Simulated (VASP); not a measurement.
Here is the system:

```
CELL_PARAMETERS angstrom
      7.14656     0.00000     0.00000
      0.00000     7.14656     0.00000
      0.00000     0.00000     7.14656
ATOMIC_POSITIONS crystal
  C  0.50000 0.00000 0.00000
  C  0.63153 0.13162 0.12435
  C  0.75153 0.25386 0.00198
  C  0.87811 0.36848 0.12218
  C  0.74381 0.00500 0.24822
  C  0.87752 0.12158 0.37286
  C  0.00000 0.00000 0.00000
  C  0.12500 0.12500 0.12500
  C  0.25000 0.25000 0.00000
  C  0.38024 0.36811 0.12846
  C  0.50438 0.49405 0.00219
  C  0.62513 0.62472 0.13139
  C  0.75000 0.75000 0.00000
  C  0.87500 0.87500 0.12500
  C  0.25000 0.00000 0.25000
  C  0.37154 0.12331 0.37646
  C  0.50382 0.24394 0.25261
  C  0.75068 0.49493 0.24438
  C  0.87143 0.62012 0.38097
  C  0.50252 0.99632 0.50097
  C  0.62579 0.11901 0.62976
  C  0.74867 0.24502 0.49567
  C  0.87487 0.37797 0.63180
  C  0.75000 0.00000 0.75000
  C  0.87500 0.12500 0.87500
  C  0.00000 0.50000 0.00000
  C  0.12500 0.62500 0.12500
  C  0.25000 0.75000 0.00000
  C  0.37500 0.87500 0.12500
  C  0.00000 0.25000 0.25000
  C  0.12500 0.37500 0.37500
  C  0.24423 0.50654 0.24571
  C  0.36914 0.62177 0.37710
  C  0.50066 0.75276 0.25649
  C  0.62500 0.87500 0.37500
  C  0.00000 0.00000 0.50000
  C  0.12500 0.12500 0.62500
  C  0.24552 0.24473 0.49614
  C  0.37191 0.36846 0.62156
  C  0.62657 0.63078 0.62558
  C  0.74823 0.74318 0.50462
  C  0.87500 0.87500 0.62500
  C  0.25000 0.00000 0.75000
  C  0.37500 0.12500 0.87500
  C  0.50294 0.25632 0.75348
  C  0.62500 0.37500 0.87500
  C  0.75171 0.50309 0.74358
  C  0.87500 0.62500 0.87500
  C  0.00000 0.75000 0.25000
  C  0.12500 0.87500 0.37500
  C  0.00000 0.50000 0.50000
  C  0.12500 0.62500 0.62500
  C  0.25000 0.75000 0.50000
  C  0.37500 0.87500 0.62500
  C  0.00000 0.25000 0.75000
  C  0.12500 0.37500 0.87500
  C  0.25000 0.50000 0.75000
  C  0.37500 0.62500 0.87500
  C  0.50000 0.75000 0.75000
  C  0.62500 0.87500 0.87500
  C  0.00000 0.75000 0.75000
  C  0.12500 0.87500 0.87500
  Al 0.50237 0.50364 0.49616
```
Cell charge -1.

All values below come from PBE GGA, VASP's PBE PAW potentials (set 64) (plane waves; VASP 6.6.1). Run with PREC = Normal, LREAL = Auto, ISYM = 0, NELECT = 252.0, EDIFF = 1E-5, 400 eV cut-off, 1×1×1 Γ-centred mesh, Gaussian smearing of 0.050 eV, potentials C Al.

The cell is charged, with a uniform compensating background. The supercell is sampled at Γ alone, which is coarse: total energies, pressure and levels can be off, energies of defects by several tenths of an eV.

Problem. The ions are relaxed. What does this cell relax into?

Solution. 
```
CELL_PARAMETERS angstrom
      7.14656     0.00000     0.00000
      0.00000     7.14656     0.00000
      0.00000     0.00000     7.14656
ATOMIC_POSITIONS crystal
  C  0.49870 0.99986 0.00060
  C  0.62026 0.12901 0.12975
  C  0.74696 0.25262 0.00401
  C  0.87053 0.37937 0.12976
  C  0.74699 0.00326 0.25336
  C  0.87057 0.12900 0.38009
  C  0.99847 0.00110 0.00183
  C  0.12148 0.12651 0.12721
  C  0.24641 0.24968 0.99949
  C  0.37004 0.37420 0.12366
  C  0.49935 0.50025 0.00048
  C  0.62541 0.62959 0.12363
  C  0.74989 0.75319 0.99948
  C  0.87309 0.87810 0.12719
  C  0.24641 0.99882 0.25043
  C  0.37006 0.12297 0.37492
  C  0.48447 0.24470 0.24545
  C  0.75487 0.51515 0.24545
  C  0.87664 0.62959 0.37491
  C  0.49936 0.99975 0.50093
  C  0.62538 0.12295 0.63030
  C  0.75486 0.24472 0.51580
  C  0.87664 0.37421 0.63026
  C  0.74988 0.99877 0.75387
  C  0.87304 0.12650 0.87880
  C  0.99970 0.50084 0.00062
  C  0.12241 0.62633 0.12356
  C  0.25011 0.74944 0.99858
  C  0.37328 0.87718 0.12352
  C  0.99629 0.25265 0.25340
  C  0.12317 0.37582 0.37653
  C  0.24645 0.50178 0.24715
  C  0.36832 0.63133 0.36161
  C  0.49775 0.75316 0.24714
  C  0.62380 0.87645 0.37653
  C  0.99973 0.99990 0.50161
  C  0.12241 0.12285 0.62707
  C  0.24643 0.24646 0.50256
  C  0.36831 0.36088 0.63206
  C  0.63870 0.63132 0.63203
  C  0.75318 0.75316 0.50253
  C  0.87677 0.87718 0.62704
  C  0.25012 0.99787 0.75017
  C  0.37326 0.12282 0.87790
  C  0.49777 0.24643 0.75386
  C  0.62378 0.37578 0.87714
  C  0.75315 0.50175 0.75385
  C  0.87674 0.62628 0.87791
  C  0.00081 0.75319 0.25045
  C  0.12342 0.87616 0.37593
  C  0.99983 0.50023 0.50096
  C  0.12687 0.62330 0.62402
  C  0.25264 0.74698 0.49729
  C  0.37633 0.87272 0.62403
  C  0.00081 0.24970 0.75387
  C  0.12343 0.37522 0.87687
  C  0.25261 0.49657 0.74769
  C  0.37630 0.62327 0.87347
  C  0.50302 0.74697 0.74769
  C  0.62440 0.87614 0.87684
  C  0.00172 0.74946 0.75018
  C  0.12480 0.87477 0.87551
  Al 0.56145 0.43817 0.43885
```
Cell charge -1.

Problem. How much energy does the relaxation gain?

Solution. The energy (σ→0) changes by -142.9 meV/atom, in 18 ionic steps.

The cell is a supercell with a defect, built from C (diamond): Al_C-vac_C, charge -1. The run is not spin-polarised, so no state with unpaired spins was tried.
